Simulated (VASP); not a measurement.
# Be4Cr (Im-3m) in VASP: notebook

One crystal, Be4Cr, is run at these levels: PBE; tasks: single point.

Everything below comes from runs of VASP 6.6.1. Logs are shortened: lines on timing, memory, paths and dates and some standing lists are left out, and cuts for length are marked.

### Step 1. The crystal as given

Symmetry: Im-3m, No. 229, cubic system. The conventional cell has a = 5.207 Å, b = 5.207 Å, c = 5.207 Å, α = 90.00°, β = 90.00°, γ = 90.00°. Be (site symmetry -3m) is surrounded by 2 Cr at 2.25 Å. Cr (site symmetry m-3m) has 8 Be at 2.25 Å as nearest neighbours.

The cell was built by a generator and needn't be a form met in nature.

### Step 2. Single point, PBE, collinear spin, typed start

Contents of INCAR:

```
PREC = Accurate ; ENCUT = 520
EDIFF = 1E-7 ; ISMEAR = 0
SIGMA = 0.1 ; LREAL = F
LASPH = T ; NELM = 150
ALGO = Fast ; ISIF = 2
LWAVE = F ; LCHARG = F
ISPIN = 2 ; MAGMOM = -0.14 -0.14 -0.14 -0.14 -2.55
LORBIT = 11 ; LMAXMIX = 4
GGA = PE ; NBANDS = 22
```

Contents of KPOINTS:

```
regular mesh
0
Gamma
  10 10 10
```

Contents of POSCAR:

```
Be4Cr
1.0
   -2.6035621551      2.6035621551      2.6035621551
    2.6035621551     -2.6035621551      2.6035621551
    2.6035621551      2.6035621551     -2.6035621551
Be Cr
4 1
Direct
    0.0000000000      0.0000000000      0.5000000000
    0.0000000000      0.5000000000      0.0000000000
    0.5000000000      0.0000000000      0.0000000000
    0.5000000000      0.5000000000      0.5000000000
    0.0000000000      0.0000000000      0.0000000000
```

Potentials or basis: VASP PAW PBE potentials, release 64 (Be, Cr_pv).

Started as:

```sh
cat potpaw_PBE.64/Be/POTCAR potpaw_PBE.64/Cr_pv/POTCAR > POTCAR
mpirun -np 1 vasp_std > vasp.out
```

OUTCAR:

```text
PREC = Accurate
   ENCUT = 520
   EDIFF = 1E-7
   ISMEAR = 0
   LREAL = F
   LASPH = T
   NELM = 150
   ISIF = 2
   ISPIN = 2
   LORBIT = 11
   GGA = PE

 ion  position               nearest neighbor table
   1  0.000  0.000  0.500-   5 2.25   5 2.25
   2  0.000  0.500  0.000-   5 2.25   5 2.25
   3  0.500  0.000  0.000-   5 2.25   5 2.25
   4  0.500  0.500  0.500-   5 2.25   5 2.25
   5  0.000  0.000  0.000-   1 2.25   2 2.25   3 2.25   4 2.25   1 2.25   2 2.25   3 2.25   4 2.25

  LATTYP: Found a body centered cubic cell.
 ALAT       =     5.2071243102

  Lattice vectors:

 A1 = (  -2.6035621551,   2.6035621551,   2.6035621551)
 A2 = (   2.6035621551,  -2.6035621551,   2.6035621551)
 A3 = (   2.6035621551,   2.6035621551,  -2.6035621551)

Analysis of symmetry for initial positions (statically):
=====================================================================
 Subroutine PRICEL returns:
 Original cell was already a primitive cell.

 Routine SETGRP: Setting up the symmetry group for a
 body centered cubic supercell.

 Subroutine GETGRP returns: Found 48 space group operations
 (whereof 48 operations were pure point group operations)
 out of a pool of 48 trial point group operations.

The static configuration has the point symmetry O_h .

Analysis of symmetry for dynamics (positions and initial velocities):
=====================================================================
 Subroutine PRICEL returns:
 Original cell was already a primitive cell.

 Routine SETGRP: Setting up the symmetry group for a
 body centered cubic supercell.

 Subroutine GETGRP returns: Found 48 space group operations
 (whereof 48 operations were pure point group operations)
 out of a pool of 48 trial point group operations.

The dynamic configuration has the point symmetry O_h .

Analysis of structural, dynamic, and magnetic symmetry:
=====================================================================
 Subroutine PRICEL returns:
 Original cell was already a primitive cell.

 Routine SETGRP: Setting up the symmetry group for a
 body centered cubic supercell.

 Subroutine GETGRP returns: Found 48 space group operations
 (whereof 48 operations were pure point group operations)
 out of a pool of 48 trial point group operations.

The overall configuration has the point symmetry O_h .

 Subroutine INISYM returns: Found 48 space group operations
 (whereof 48 operations are pure point group operations),
 and found     1 'primitive' translations

----------------------------------------------------------------------------------------

                                     Primitive cell

  volume of cell :      70.5934

  direct lattice vectors                    reciprocal lattice vectors
    -2.603562155  2.603562155  2.603562155     0.000000000  0.192044580  0.192044580
     2.603562155 -2.603562155  2.603562155     0.192044580  0.000000000  0.192044580
     2.603562155  2.603562155 -2.603562155     0.192044580  0.192044580  0.000000000

  length of vectors
     4.509501933  4.509501933  4.509501933     0.271592049  0.271592049  0.271592049

  position of ions in fractional coordinates (direct lattice)
     0.000000000  0.000000000  0.500000000
     0.000000000  0.500000000  0.000000000
     0.500000000  0.000000000  0.000000000
     0.500000000  0.500000000  0.500000000
     0.000000000  0.000000000  0.000000000

  ion indices of the primitive-cell ions
   primitive index   ion index
                 1           1
                 2           2
                 3           3
                 4           4
                 5           5

----------------------------------------------------------------------------------------

 KPOINTS: regular mesh

Automatic generation of k-mesh.
 Grid dimensions read from file:
 generate k-points for:   10   10   10

 Generating k-lattice:

  Cartesian coordinates                     Fractional coordinates (reciprocal lattice)
     0.000000000  0.019204458  0.019204458     0.100000000  0.000000000  0.000000000
     0.019204458  0.000000000  0.019204458     0.000000000  0.100000000  0.000000000
     0.019204458  0.019204458  0.000000000     0.000000000  0.000000000  0.100000000

  Length of vectors
     0.027159205  0.027159205  0.027159205

  Shift w.r.t. Gamma in fractional coordinates (k-lattice)
     0.000000000  0.000000000  0.000000000

 Subroutine IBZKPT returns following result:
 ===========================================

 Found     47 irreducible k-points:

 Following reciprocal coordinates:
            Coordinates               Weight
  0.000000  0.000000  0.000000      1.000000
  0.100000  0.000000  0.000000     12.000000
  0.200000  0.000000  0.000000     12.000000
  0.300000  0.000000  0.000000     12.000000
  0.400000  0.000000  0.000000     12.000000
  0.500000  0.000000  0.000000      6.000000
[... 16 lines left out ...]
  0.300000  0.300000  0.100000      8.000000
 -0.300000  0.300000  0.100000     24.000000
 [... further k-points ...]
   k-points           NKPTS =     47   k-points in BZ     NKDIM =     47   number of bands    NBANDS=     22
   number of dos      NEDOS =    301   number of ions     NIONS =      5
   total plane-waves  NPLWV =  46656
   dimension x,y,z NGX =    36 NGY =   36 NGZ =   36
   dimension x,y,z NGXF=    72 NGYF=   72 NGZF=   72
   ions per type =               4   1
   NGX,Y,Z   is equivalent  to a cutoff of  13.27, 13.27, 13.27 a.u.
   NGXF,Y,Z  is equivalent  to a cutoff of  26.54, 26.54, 26.54 a.u.
 SYSTEM =  unknown system
   PREC   = accura    normal or accurate (medium, high low for compatibility)
   ISTART =      0    job   : 0-new  1-cont  2-samecut
   ICHARG =      2    charge: 1-file 2-atom 10-const
   ISPIN  =      2    spin polarized calculation?
   LNONCOLLINEAR =      F non collinear calculations
   LSORBIT =      F    spin-orbit coupling
   LASPH  =      T    aspherical Exc in radial PAW
   ENCUT  =  520.0 eV  38.22 Ry    6.18 a.u.   8.38  8.38  8.38*2*pi/ulx,y,z
   NELM   =    150;   NELMIN=  2; NELMDL= -5     # of ELM steps
   EDIFF  = 0.1E-06   stopping-criterion for ELM
   LREAL  =      F    real-space projection
   EDIFFG = 0.1E-05   stopping-criterion for IOM
   NSW    =      0    number of steps for IOM
   IBRION =     -1    ionic relax: 0-MD 1-quasi-New 2-CG
   NFREE  =      0    steps in history (QN), initial steepest desc. (CG)
   ISIF   =      2    stress and relaxation
   ISYM   =      2    0-nonsym 1-usesym 2-fastsym
   POTIM  = 0.5000    time-step for ionic-motion
   TEBEG  =    0.0;   TEEND  =   0.0 temperature during run
   PSTRESS=    0.0 pullay stress
   NELECT =      20.0000    total number of electrons
   NUPDOWN=      -1.0000    fix difference up-down
   EMIN   =  10.00;   EMAX   =-10.00  energy-range for DOS
   EFERMI =   0.00;   METHOD = LEGACY
   ISMEAR =     0;   SIGMA  =   0.10  broadening in eV -4-tet -1-fermi 0-gaus
   EFERMI_NEDOS =   21; number of points for ismear=-14 and -15
   IALGO  =     68    algorithm
   IMIX   =      4    mixing-type and parameters
     AMIX     =   0.40;   BMIX     =  1.00
     AMIX_MAG =   1.60;   BMIX_MAG =  1.00
  volume/ion in A,a.u.               =      14.12        95.28
  Fermi-wavevector in a.u.,A,eV,Ry     =   1.075219  2.031869 15.729636  1.156096
  Thomas-Fermi vector in A             =   2.211069
   LORBIT       =     11    0 simple, 1 ext, 2 COOP (PROOUT), +10 PAW based schemes
   GGA     = PE    functional components
   LHFCALC =     F    Hartree Fock is set to
   AEXX    =    0.0000 exact exchange contribution
   IVDW    =     0    specifies the selected vdW correction
   LEPSILON=     F    determine dielectric tensor
   LRPA    =     F    only Hartree local field effects (RPA)
 spin polarized calculation
 RMM-DIIS sequential band-by-band and
 Gauss-broadening in eV      SIGMA  =   0.10
  energy-cutoff  :      520.00
  volume of cell :       70.59
 maximum number of plane-waves:      1926
 NGX is ok and might be reduce to    36
   NGX = 17   NGY = 17   NGZ = 17

 number of electron      19.9999993 magnetization      -3.9988804

 Free energy of the ion-electron system (eV)
  ---------------------------------------------------
  ext. energy  EPLUGINS =         0.00000000
  ---------------------------------------------------
  free energy    TOTEN  =       -18.84489513 eV

  energy without entropy =      -18.82703937  energy(sigma->0) =      -18.83596725

 E-fermi :   3.0927     XC(G=0):  -9.3517

 val. band max:        3.0902223262   @ k =  -0.3000   0.4000   0.1000
 cond. band min:       3.1044710291   @ k =   0.2000   0.1000   0.0000
 fundamental gap:      0.0142487029
 Fermi energy:         3.0926876138

 spin component 1

 k-point     1 :       0.0000    0.0000    0.0000
  band No.  band energies     occupation
      1     -37.7437      1.00000
      2     -37.7437      1.00000
      3     -37.7437      1.00000
      4      -3.7004      1.00000
      5       2.9387      0.98526
      6       2.9387      0.98526
[... 14 lines left out ...]
     21      10.5815      0.00000
     22      12.5547      0.00000

 k-point     2 :       0.1000    0.0000    0.0000
  band No.  band energies     occupation
      1     -37.7437      1.00000
      2     -37.7437      1.00000
      3     -37.7437      1.00000
      4      -3.6040      1.00000
      5       2.6306      1.00000
      6       2.7099      1.00000
[... 14 lines left out ...]
     21      11.0225      0.00000
     22      12.2297      0.00000
[... 523 lines left out ...]
     21      12.6749      0.00000
     22      13.0052      0.00000

 k-point    24 :      -0.3000    0.3000    0.1000
  band No.  band energies     occupation
      1     -37.7436      1.00000
      2     -37.7432      1.00000
      3     -37.7430      1.00000
      4      -2.7472      1.00000
      5       0.7780      1.00000
      6       1.9181      1.00000
[... 14 lines left out ...]
     21      12.4167      0.00000
     22      13.5513      0.00000

 [... further k-points ...]

 spin component 2

 k-point     1 :       0.0000    0.0000    0.0000
  band No.  band energies     occupation
      1     -40.2694      1.00000
      2     -40.2694      1.00000
      3     -40.2694      1.00000
      4      -4.2674      1.00000
      5       1.2323      1.00000
      6       1.2323      1.00000
[... 14 lines left out ...]
     21      10.0959      0.00000
     22      12.1924      0.00000

 k-point     2 :       0.1000    0.0000    0.0000
  band No.  band energies     occupation
      1     -40.2694      1.00000
      2     -40.2693      1.00000
      3     -40.2693      1.00000
      4      -4.1728      1.00000
      5       1.1414      1.00000
      6       1.1455      1.00000
[... 14 lines left out ...]
     21      10.4827      0.00000
     22      11.7858      0.00000
[... 523 lines left out ...]
     21      12.1074      0.00000
     22      12.5573      0.00000

 k-point    24 :      -0.3000    0.3000    0.1000
  band No.  band energies     occupation
      1     -40.2692      1.00000
      2     -40.2689      1.00000
      3     -40.2687      1.00000
      4      -3.3389      1.00000
      5       0.1102      1.00000
      6       0.7348      1.00000
[... 14 lines left out ...]
     21      11.8824      0.00000
     22      13.0840      0.00000

 [... further k-points ...]

------------------------ aborting loop because EDIFF is reached ----------------------------------------

  FORCE on cell =-STRESS in cart. coord.  units (eV):
  Direction    XX          YY          ZZ          XY          YZ          ZX
  --------------------------------------------------------------------------------------
  -------------------------------------------------------------------------------------
  Total       -0.0071748     -0.0071748     -0.0071748      0.0000000      0.0000000      0.0000000
  in kB       -0.1628385     -0.1628385     -0.1628385      0.0000000      0.0000000      0.0000000
  external PRESSURE =      -0.1628385 kB  Pullay stress =       0.0000000 kB

 VOLUME and BASIS-vectors are now :
 -----------------------------------------------------------------------------
  energy-cutoff  :      520.00
  volume of cell :       70.59
      direct lattice vectors                 reciprocal lattice vectors
    -2.603562155  2.603562155  2.603562155     0.000000000  0.192044580  0.192044580
     2.603562155 -2.603562155  2.603562155     0.192044580  0.000000000  0.192044580
     2.603562155  2.603562155 -2.603562155     0.192044580  0.192044580  0.000000000

 POSITION                                       TOTAL-FORCE (eV/Angst)
 -----------------------------------------------------------------------------------
      1.30178      1.30178     -1.30178         0.000000      0.000000     -0.000000
      1.30178     -1.30178      1.30178        -0.000000      0.000000     -0.000000
     -1.30178      1.30178      1.30178         0.000000     -0.000000      0.000000
      1.30178      1.30178      1.30178        -0.000000     -0.000000     -0.000000
      0.00000      0.00000      0.00000         0.000000     -0.000000      0.000000
 -----------------------------------------------------------------------------------
    total drift:                               -0.000000     -0.000000     -0.000000

  FREE ENERGIE OF THE ION-ELECTRON SYSTEM (eV)
  ---------------------------------------------------
  free  energy   TOTEN  =       -18.8448951321 eV

  energy  without entropy=      -18.8270393669  energy(sigma->0) =      -18.83596725

 total charge

# of ion       s       p       d       tot
------------------------------------------
    1        0.468   0.445   0.000   0.913
    2        0.468   0.445   0.000   0.913
    3        0.468   0.445   0.000   0.913
    4        0.468   0.445   0.000   0.913
    5        0.432   6.383   4.201  11.017
--------------------------------------------------
tot          2.303   8.165   4.201  14.669

 magnetization (x)

# of ion       s       p       d       tot
------------------------------------------
    1       -0.012  -0.117   0.000  -0.129
    2       -0.012  -0.117   0.000  -0.129
    3       -0.012  -0.117   0.000  -0.129
    4       -0.012  -0.117   0.000  -0.129
    5       -0.027  -0.211  -2.554  -2.793
--------------------------------------------------
tot         -0.076  -0.678  -2.554  -3.308
```

Run time: 83 s. Hardware: 1 thread of Intel Xeon 6975P-C (Granite Rapids), shared host; peak memory 0.3 GiB.

What came out:

```
Free energy                                           : -18.8449 eV
Pressure                                              : 0.0 GPa
Band gap on the k mesh                                : none (metal or under the smearing width)
Net moment                                            : -4.00 μB per cell
Site moments                                          : Be -0.13; Cr -2.79 μB
Valence electrons inside the program's atomic spheres : Be 0.91; Cr 11.02
```

Levels at points of the mesh, in eV from the Fermi level:
Spin up:
```
           k point  band 4  band 5  band 6  band 7  band 8  band 9  band 10  band 11  band 12  band 13
(0.00, 0.00, 0.00)   -6.79   -0.15   -0.15   -0.15    0.86    0.86     0.86     1.29     1.29     1.29
(0.50, 0.00, 0.00)   -4.60   -4.28   -1.38   -1.03   -0.04    0.09     0.26     0.80     0.91     3.53
(0.50, 0.50, 0.50)   -2.73   -2.73   -2.62   -1.81   -1.81   -1.81    -0.10    -0.10    -0.10     3.37
```
Spin down:
```csv
k point,band 8,band 9,band 10,band 11,band 12,band 13,band 14,band 15,band 16,band 17
"(0.00, 0.00, 0.00)",-0.96,-0.96,-0.14,-0.14,-0.14,1.31,1.31,1.31,5.68,5.68
"(0.50, 0.00, 0.00)",-1.68,-1.28,-1.21,-0.87,-0.52,2.16,2.72,3.00,4.92,5.87
"(0.50, 0.50, 0.50)",-2.34,-2.34,-1.89,-1.89,-1.89,1.31,1.31,5.76,5.76,5.76
```

### Step 3. Single point, PBE, collinear spin, typed start (species swapped into the CrGa4 type (Im-3m, No. 229))

Contents of INCAR:

```
SYSTEM = Be4Cr
PREC = Accurate
ENCUT = 520
EDIFF = 1E-6
ISMEAR = 0
SIGMA = 0.1
LREAL = .FALSE.
LASPH = .TRUE.
NELM = 150
ALGO = Fast
ISIF = 2
LWAVE = .FALSE.
LCHARG = .TRUE.
ISPIN = 2
MAGMOM = 0 0 0 0 3
LORBIT = 11
LMAXMIX = 4
GGA = PE
LELF = .TRUE.
LVHAR = .TRUE.
NBANDS = 22
```

Contents of KPOINTS:

```
Automatic mesh
0
G
  6 6 6
  0 0 0
```

POSCAR, as its differences from that of step 2:

```diff
@@ -2,5 +2,5 @@
 1.0
-   -2.6035621551      2.6035621551      2.6035621551
-    2.6035621551     -2.6035621551      2.6035621551
-    2.6035621551      2.6035621551     -2.6035621551
+   -2.1814546100      2.1814546100      2.1814546100
+    2.1814546100     -2.1814546100      2.1814546100
+    2.1814546100      2.1814546100     -2.1814546100
 Be Cr
```

Potentials or basis: VASP PAW PBE potentials, release 64 (Be, Cr_pv).

Started as:

```sh
cat potpaw_PBE.64/Be/POTCAR potpaw_PBE.64/Cr_pv/POTCAR > POTCAR
mpirun -np 1 vasp_std > vasp.out
```

Run time: 2.3 min. Hardware: 1 thread of Intel Xeon 6975P-C (Granite Rapids), shared host; peak memory 0.18 GiB.

It converged, with:

| Quantity | Value |
| --- | --- |
| Free energy | -14.4530 eV |
| Pressure | 68.9 GPa |
| Band gap on the k mesh | none (metal or under the smearing width) |
| Net moment | 0.40 μB per cell |
| Site moments | Be +0.01; Cr +0.32 μB |
| Valence electrons inside the program's atomic spheres | Be 1.38; Cr 12.34 |

Levels at points of the mesh, in eV from the Fermi level:
Spin up:
```tsv
k point	band 8	band 9	band 10	band 11	band 12	band 13
(0.00, 0.00, 0.00)	0.11	0.11	1.02	1.02	1.02	1.30
(0.50, 0.00, 0.00)	-1.04	-0.54	-0.51	-0.31	0.97	4.95
(0.50, 0.50, 0.50)	-1.58	-1.58	-1.17	-1.17	-1.17	4.12
```
Spin down:
| k point | band 8 | band 9 | band 10 | band 11 | band 12 | band 13 |
| --- | --- | --- | --- | --- | --- | --- |
| (0.00, 0.00, 0.00) | 0.43 | 0.43 | 1.02 | 1.02 | 1.02 | 1.42 |
| (0.50, 0.00, 0.00) | -0.89 | -0.49 | -0.22 | -0.08 | 1.07 | 5.03 |
| (0.50, 0.50, 0.50) | -1.44 | -1.44 | -1.11 | -1.11 | -1.11 | 4.44 |

Caveat: the pressure on the cell as given is tens of GPa.
